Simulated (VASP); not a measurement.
# NiAuF5 (P-1) in VASP: density of states with PBE

Aim: the density of states of NiAuF5 with PBE.

Everything below comes from runs of VASP 6.6.1. Logs are shortened: lines on timing, memory, paths and dates and some standing lists are left out, and cuts for length are marked.

### 1 Starting point

The typed cell holds 7 atoms: a = 5.487 Å, b = 4.935 Å, c = 3.674 Å, α = 107.60°, β = 98.77°, γ = 89.63°.

The cell was built by a generator and needn't be a form met in nature.

### 2 Density of states, PBE

Input file POSCAR:

```
NiAuF5
1.0
    5.4865560000      0.0000000000      0.0000000000
    0.0318630000      4.9344320000      0.0000000000
   -0.5601520000     -1.1072810000      3.4579770000
Au F Ni
1 5 1
Direct
    0.0000000000      0.0000000000      0.0000000000
    0.1389000000      0.2717000000      0.8031000000
    0.8611000000      0.7283000000      0.1969000000
    0.5000000000      0.5000000000      0.5000000000
    0.6860000000      0.1416000000      0.8871000000
    0.3140000000      0.8584000000      0.1129000000
    0.5000000000      0.5000000000      0.0000000000
```

Input file INCAR.step1:

```
SYSTEM = NiAuF5
ALGO = Fast
EDIFF = 1E-6
ENCUT = 520
GGA = PE
ISIF = 2
ISMEAR = -1
LASPH = .TRUE.
LCHARG = .TRUE.
LMAXMIX = 4
LREAL = .FALSE.
LWAVE = .FALSE.
NBANDS = 37
NELECT = 58.0
NELM = 60
PREC = Accurate
SIGMA = 0.1
```

Input file KPOINTS.step1:

```
k-points
0
G
  4 4 5
  0 0 0
```

Input file INCAR.step2:

```
SYSTEM = NiAuF5
ALGO = Fast
EDIFF = 1E-6
ENCUT = 520
GGA = PE
ICHARG = 11
ISIF = 2
ISMEAR = -5
LASPH = .TRUE.
LCHARG = .FALSE.
LMAXMIX = 4
LORBIT = 11
LREAL = .FALSE.
LWAVE = .FALSE.
NEDOS = 2001
NELECT = 58.0
NELM = 60
PREC = Accurate
SIGMA = 0.1
```

Input file KPOINTS.step2:

```
k-points
0
G
  6 6 8
  0 0 0
```

Potentials or basis: VASP PAW PBE potentials, release 64 (Au, F, Ni).

Started as:

```bash
cat potpaw_PBE.64/Au/POTCAR potpaw_PBE.64/F/POTCAR potpaw_PBE.64/Ni/POTCAR > POTCAR
cp INCAR.step1 INCAR
cp KPOINTS.step1 KPOINTS
mpirun -np 1 vasp_std > vasp.out
cp INCAR.step2 INCAR
cp KPOINTS.step2 KPOINTS
mpirun -np 1 vasp_std > vasp.out
```

OUTCAR:

```text
SYSTEM = NiAuF5
   EDIFF = 1E-6
   ENCUT = 520
   GGA = PE
   ICHARG = 11
   ISIF = 2
   ISMEAR = -5
   LASPH = .TRUE.
   LORBIT = 11
   LREAL = .FALSE.
   NELECT = 58.0
   NELM = 60
   PREC = Accurate

 ion  position               nearest neighbor table
   1  0.000  0.000  0.000-   5 1.89   6 1.89   2 1.92   3 1.92
   2  0.139  0.272  0.803-   1 1.92   7 2.19
   3  0.861  0.728  0.197-   1 1.92   7 2.19
   4  0.500  0.500  0.500-   7 1.84   7 1.84
   5  0.686  0.142  0.887-   1 1.89   7 2.00
   6  0.314  0.858  0.113-   1 1.89   7 2.00
   7  0.500  0.500  0.000-   4 1.84   4 1.84   6 2.00   5 2.00   2 2.19   3 2.19

  LATTYP: Found a triclinic cell.
 ALAT       =     3.6738870980
 B/A-ratio  =     3.2550614081
 C/A-ratio  =     1.4113000347
 COS(alpha) =     0.0010014381
 COS(beta)  =     0.4207999351
 COS(gamma) =     0.8091461334

  Lattice vectors:

 A1 = (   0.5601520000,   1.1072810000,  -3.4579770000)
 A2 = (   6.6387230000,   7.1489940000,  -6.9159540000)
 A3 = (   0.5282890000,  -3.8271510000,  -3.4579770000)

Analysis of symmetry for initial positions (statically):
=====================================================================
 Subroutine PRICEL returns:
 Original cell was already a primitive cell.

 Routine SETGRP: Setting up the symmetry group for a
 triclinic supercell.

 Subroutine GETGRP returns: Found  2 space group operations
 (whereof  2 operations were pure point group operations)
 out of a pool of  2 trial point group operations.

The static configuration has the point symmetry S_2 .

Analysis of symmetry for dynamics (positions and initial velocities):
=====================================================================
 Subroutine PRICEL returns:
 Original cell was already a primitive cell.

 Routine SETGRP: Setting up the symmetry group for a
 triclinic supercell.

 Subroutine GETGRP returns: Found  2 space group operations
 (whereof  2 operations were pure point group operations)
 out of a pool of  2 trial point group operations.

The dynamic configuration has the point symmetry S_2 .

 Subroutine INISYM returns: Found  2 space group operations
 (whereof  2 operations are pure point group operations),
 and found     1 'primitive' translations

----------------------------------------------------------------------------------------

                                     Primitive cell

  volume of cell :      93.6179

  direct lattice vectors                    reciprocal lattice vectors
     5.486556000  0.000000000  0.000000000     0.182263701 -0.001176927  0.029147732
     0.031863000  4.934432000  0.000000000     0.000000000  0.202657570  0.064893109
    -0.560152000 -1.107281000  3.457977000     0.000000000  0.000000000  0.289186423

  length of vectors
     5.486556000  4.934534873  3.673887098     0.184583401  0.212793812  0.289186423

  position of ions in fractional coordinates (direct lattice)
     0.000000000  0.000000000  0.000000000
     0.138900000  0.271700000  0.803100000
     0.861100000  0.728300000  0.196900000
     0.500000000  0.500000000  0.500000000
     0.686000000  0.141600000  0.887100000
     0.314000000  0.858400000  0.112900000
     0.500000000  0.500000000  0.000000000

  ion indices of the primitive-cell ions
   primitive index   ion index
                 1           1
                 2           2
                 3           3
                 4           4
                 5           5
                 6           6
                 7           7

----------------------------------------------------------------------------------------

 KPOINTS: k-points

Automatic generation of k-mesh.
 Grid dimensions read from file:
 generate k-points for:    6    6    8

 Generating k-lattice:

  Cartesian coordinates                     Fractional coordinates (reciprocal lattice)
     0.030377283 -0.000196155  0.004857955     0.166666667  0.000000000 -0.000000000
     0.000000000  0.033776262  0.010815518     0.000000000  0.166666667 -0.000000000
     0.000000000  0.000000000  0.036148303     0.000000000  0.000000000  0.125000000

  Length of vectors
     0.030763900  0.035465635  0.036148303

  Shift w.r.t. Gamma in fractional coordinates (k-lattice)
     0.000000000  0.000000000  0.000000000

 TETIRR: Found    864 inequivalent tetrahedra from     1728

 Subroutine IBZKPT returns following result:
 ===========================================

 Found    148 irreducible k-points:

 Following reciprocal coordinates:
            Coordinates               Weight
  0.000000  0.000000  0.000000      1.000000
  0.166667  0.000000 -0.000000      2.000000
  0.333333 -0.000000  0.000000      2.000000
  0.500000 -0.000000 -0.000000      1.000000
  0.000000  0.166667  0.000000      2.000000
  0.166667  0.166667 -0.000000      2.000000
[... 16 lines left out ...]
  0.333333 -0.000000  0.125000      2.000000
  0.500000 -0.000000  0.125000      2.000000
 [... further k-points ...]
   k-points           NKPTS =    148   k-points in BZ     NKDIM =    148   number of bands    NBANDS=     34
   number of dos      NEDOS =   2001   number of ions     NIONS =      7
   total plane-waves  NPLWV =  47040
   dimension x,y,z NGX =    42 NGY =   40 NGZ =   28
   dimension x,y,z NGXF=    84 NGYF=   80 NGZF=   56
   ions per type =               1   5   1
   NGX,Y,Z   is equivalent  to a cutoff of  12.73, 13.48, 12.67 a.u.
   NGXF,Y,Z  is equivalent  to a cutoff of  25.45, 26.95, 25.34 a.u.
 SYSTEM =  NiAuF5
   PREC   = accura    normal or accurate (medium, high low for compatibility)
   ISTART =      0    job   : 0-new  1-cont  2-samecut
   ICHARG =     11    charge: 1-file 2-atom 10-const
   ISPIN  =      1    spin polarized calculation?
   LNONCOLLINEAR =      F non collinear calculations
   LSORBIT =      F    spin-orbit coupling
   LASPH  =      T    aspherical Exc in radial PAW
   ENCUT  =  520.0 eV  38.22 Ry    6.18 a.u.  10.20  9.17  6.83*2*pi/ulx,y,z
   NELM   =     60;   NELMIN=  2; NELMDL=  0     # of ELM steps
   EDIFF  = 0.1E-05   stopping-criterion for ELM
   LREAL  =      F    real-space projection
   EDIFFG = 0.1E-04   stopping-criterion for IOM
   NSW    =      0    number of steps for IOM
   IBRION =     -1    ionic relax: 0-MD 1-quasi-New 2-CG
   NFREE  =      0    steps in history (QN), initial steepest desc. (CG)
   ISIF   =      2    stress and relaxation
   ISYM   =      2    0-nonsym 1-usesym 2-fastsym
   POTIM  = 0.5000    time-step for ionic-motion
   TEBEG  =    0.0;   TEEND  =   0.0 temperature during run
   PSTRESS=    0.0 pullay stress
   NELECT =      58.0000    total number of electrons
   NUPDOWN=      -1.0000    fix difference up-down
   EMIN   =  10.00;   EMAX   =-10.00  energy-range for DOS
   EFERMI =   0.00;   METHOD = LEGACY
   ISMEAR =    -5;   SIGMA  =   0.10  broadening in eV -4-tet -1-fermi 0-gaus
   EFERMI_NEDOS =   21; number of points for ismear=-14 and -15
   IALGO  =     68    algorithm
   IMIX   =      4    mixing-type and parameters
     AMIX     =   0.40;   BMIX     =  1.00
     AMIX_MAG =   1.60;   BMIX_MAG =  1.00
  volume/ion in A,a.u.               =      13.37        90.25
  Fermi-wavevector in a.u.,A,eV,Ry     =   1.395611  2.637323 26.500486  1.947731
  Thomas-Fermi vector in A             =   2.519046
   LORBIT       =     11    0 simple, 1 ext, 2 COOP (PROOUT), +10 PAW based schemes
   GGA     = PE    functional components
   LHFCALC =     F    Hartree Fock is set to
   AEXX    =    0.0000 exact exchange contribution
   IVDW    =     0    specifies the selected vdW correction
   LEPSILON=     F    determine dielectric tensor
   LRPA    =     F    only Hartree local field effects (RPA)
 non-spin polarized calculation
 RMM-DIIS sequential band-by-band and
 Fermi weights with tetrahedron method with Bloechl corrections
  energy-cutoff  :      520.00
  volume of cell :       93.62
 maximum number of plane-waves:      2536
 NGX is ok and might be reduce to    42

 number of electron      57.9999986 magnetization

 Free energy of the ion-electron system (eV)
  ---------------------------------------------------
  ext. energy  EPLUGINS =         0.00000000
  ---------------------------------------------------
  free energy    TOTEN  =       -19.63503886 eV

  energy without entropy =      -19.63503886  energy(sigma->0) =      -19.63503886

 E-fermi :   4.6807     XC(G=0):  -9.9891

 val. band max:        4.7166158296   @ k =   0.3333  -0.0000   0.3750
 cond. band min:       4.6538158994   @ k =   0.1667   0.5000   0.1250
 fundamental gap:     -0.0627999302
 Fermi energy:         4.6807460373

 k-point     1 :       0.0000    0.0000    0.0000
  band No.  band energies     occupation
      1     -21.9615      2.00000
      2     -21.2850      2.00000
      3     -21.2725      2.00000
      4     -21.1613      2.00000
      5     -20.9398      2.00000
      6      -5.9452      2.00000
[... 26 lines left out ...]
     33      10.4155      0.00000
     34      10.8969      0.00000

 k-point     2 :       0.1667    0.0000   -0.0000
  band No.  band energies     occupation
      1     -21.9253      2.00000
      2     -21.3462      2.00000
      3     -21.2847      2.00000
      4     -21.1381      2.00000
      5     -20.9294      2.00000
      6      -5.9027      2.00000
[... 26 lines left out ...]
     33       9.7130      0.00000
     34      11.6904      0.00000
[... 775 lines left out ...]
     33       9.7343      0.00000
     34      12.5015      0.00000

 k-point    24 :       0.5000   -0.0000    0.1250
  band No.  band energies     occupation
      1     -21.7136      2.00000
      2     -21.5785      2.00000
      3     -21.2827      2.00000
      4     -21.1119      2.00000
      5     -20.9103      2.00000
      6      -5.8093      2.00000
[... 26 lines left out ...]
     33       9.7352      0.00000
     34      12.4885      0.00000

 [... further k-points ...]

------------------------ aborting loop because EDIFF is reached ----------------------------------------

  FORCE on cell =-STRESS in cart. coord.  units (eV):
  Direction    XX          YY          ZZ          XY          YZ          ZX
  --------------------------------------------------------------------------------------
  -------------------------------------------------------------------------------------
  Total       40.9006043     36.8962212     26.4546914     -0.9860407     -8.5110501     -0.0386618
  in kB      699.9728928    631.4418860    452.7455578    -16.8750988   -145.6581017     -0.6616584
  external PRESSURE =     594.7201122 kB  Pullay stress =       0.0000000 kB

 VOLUME and BASIS-vectors are now :
 -----------------------------------------------------------------------------
  energy-cutoff  :      520.00
  volume of cell :       93.62
      direct lattice vectors                 reciprocal lattice vectors
     5.486556000  0.000000000  0.000000000     0.182263701 -0.001176927  0.029147732
     0.031863000  4.934432000  0.000000000     0.000000000  0.202657570  0.064893109
    -0.560152000 -1.107281000  3.457977000     0.000000000  0.000000000  0.289186423

 POSITION                                       TOTAL-FORCE (eV/Angst)
 -----------------------------------------------------------------------------------
      0.00000      0.00000      0.00000        -0.000000      0.000000      0.000000
      0.32088      0.45143      2.77710         1.967968      3.817719     -1.661306
      4.63739      3.37572      0.68088        -1.967968     -3.817719      1.661306
      2.47913      1.91358      1.72899        -0.000000      0.000000      0.000000
      3.27138     -0.28355      3.06757        -4.663854      2.183931     -1.211962
      1.68689      4.11070      0.39041         4.663854     -2.183931      1.211962
      2.75921      2.46722      0.00000         0.000000      0.000000      0.000000
 -----------------------------------------------------------------------------------
    total drift:                               -0.000000     -0.000000     -0.000000

  FREE ENERGIE OF THE ION-ELECTRON SYSTEM (eV)
  ---------------------------------------------------
  free  energy   TOTEN  =       -19.6350388601 eV

  energy  without entropy=      -19.6350388601  energy(sigma->0) =      -19.63503886

 total charge

# of ion       s       p       d       tot
------------------------------------------
    1        0.609   0.495   9.001  10.105
    2        1.753   4.388   0.000   6.141
    3        1.753   4.388   0.000   6.141
    4        1.735   4.427   0.000   6.162
    5        1.750   4.406   0.000   6.156
    6        1.750   4.406   0.000   6.156
    7        0.320   0.403   8.671   9.394
--------------------------------------------------
tot          9.670  22.912  17.672  50.254
```

Run time: 7.1 min. Hardware: 1 thread of Intel Xeon Platinum 8488C (Sapphire Rapids), shared host; peak memory 0.51 GiB.

What came out:

```yaml
Valence_electrons_inside_the_program's_atomic_spheres: Au 10.11; F 6.14, 6.16; Ni 9.39
```

States per cell in windows of 1 eV (zero at the Fermi level; states under -8 eV left out):
```tsv
from (eV)	total	Ni7_d	Au1_d	F2_p	F3_p	F4_p	F5_p
-8.0	6.64	0.16	0.41	1.03	1.03	0.80	0.78
-7.0	8.60	0.13	0.20	1.27	1.27	1.84	1.07
-6.0	0.16	0.00	0.10	0.00	0.00	0.00	0.00
-5.0	5.14	0.06	3.30	0.26	0.26	0.03	0.26
-4.0	2.89	0.05	1.72	0.25	0.25	0.02	0.17
-3.0	0.00	0.00	0.00	0.00	0.00	0.00	0.00
-2.0	4.47	3.82	0.20	0.03	0.03	0.06	0.04
-1.0	5.44	3.94	0.58	0.11	0.11	0.13	0.10
0.0	2.08	1.01	0.44	0.09	0.09	0.06	0.09
1.0	0.40	0.03	0.04	0.01	0.01	0.01	0.01
2.0	0.88	0.03	0.07	0.03	0.03	0.02	0.03
3.0	1.25	0.03	0.06	0.06	0.06	0.02	0.04
4.0	1.73	0.02	0.06	0.08	0.08	0.03	0.05
5.0	1.59	0.02	0.03	0.05	0.05	0.04	0.05
6.0	1.56	0.02	0.02	0.04	0.04	0.04	0.04
7.0	0.55	0.00	0.01	0.02	0.02	0.01	0.02
```

Caveat: the k mesh is coarse (spacing up to 0.36 Å⁻¹), so the values aren't converged; the cell carries a net charge on a neutralising background, which shifts energy and pressure; the cell is charged against a uniform background, so pressure and absolute levels hang on convention; the run has no spin polarisation; semilocal functionals often make such compounds metallic where correlation or magnetic order opens a gap, which also shifts bond lengths; tetrahedron occupations give inexact forces and stress in metals. The run has no spin-orbit coupling, so splittings on Au are missing.
